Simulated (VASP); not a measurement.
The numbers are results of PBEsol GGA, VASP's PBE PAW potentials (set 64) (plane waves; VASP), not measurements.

A VASP calculation is set up with these files.

**INCAR**
```
# general
SYSTEM  = Ga
PREC    = Accurate
ENCUT   = 500   # plane-wave cut-off (eV)
LREAL   = F
LASPH   = T

# electronic loop
EDIFF   = 1E-6   # SCF stop (eV)
NELM    = 100   # most electronic steps
ALGO    = Normal   # blocked Davidson
LMAXMIX = 4

# smearing
ISMEAR  = 1
SIGMA   = 0.1   # width (eV)

# functional
GGA     = PS

# ions
IBRION  = 2
NSW     = 40
ISIF    = 3   # ions, shape and volume
EDIFFG  = -0.02   # ionic stop
PSTRESS = 300   # kbar

# output
LWAVE   = F
LCHARG  = F
```

File POSCAR:
```
Ga
1
    2.0273060009    -3.5340736995     0.0000000000
    2.0273060009     3.5340736995    -0.0000000000
    0.0000000000     0.0000000000     4.1056607123
Ga
4
Direct
  0.1537578162   0.8462421838   0.9190432542
  0.3462421838   0.6537578162   0.4190432542
  0.6537578162   0.3462421838   0.5809567458
  0.8462421838   0.1537578162   0.0809567458
```

**KPOINTS**
```
Automatic
0
gamma
  9 9 8
```

POTCAR, in this order: Ga_d (PBE.64 set). Program: vasp_std.

Question: What does the run give for the energy per atom (σ→0), volume per atom, band gap (on the k-mesh)?

Answer: 
| Item | Result |
|---|---|
| energy per atom (σ→0) | -3033 meV/atom |
| band gap (on the k-mesh) | none (metal, semimetal or under 0.01 eV) |
| volume per atom | 14.71 Å³/atom |

File OSZICAR:
```
...
       N       E                     dE             d eps       ncg     rms          rms(c)
DAV:   1    -0.121315678552E+02    0.20695E-02   -0.34428E-02  9417   0.140E+00    0.252E-01
DAV:   2    -0.121305900573E+02    0.97780E-03   -0.23370E-03  8528   0.844E-01    0.150E-01
DAV:   3    -0.121300300575E+02    0.56000E-03   -0.92467E-04 11706   0.429E-01    0.136E-02
DAV:   4    -0.121300562068E+02   -0.26149E-04   -0.32815E-04  8044   0.183E-01    0.992E-03
DAV:   5    -0.121300546290E+02    0.15778E-05   -0.24681E-05  9882   0.373E-02    0.508E-03
DAV:   6    -0.121300541414E+02    0.48760E-06   -0.30873E-06  6555   0.259E-02
   5 F= -.11126494E+01 E0= -.11126022E+01  d E =-.894578E-04
```

The compound is Ga in the alpha structure. This run relaxes it under an external pressure of 30 GPa, where real gallium takes other phases. F and E0 in the last line of OSZICAR include the pressure-volume term; the energy in the table doesn't. Symmetry was kept, so distortions that lower it aren't found.
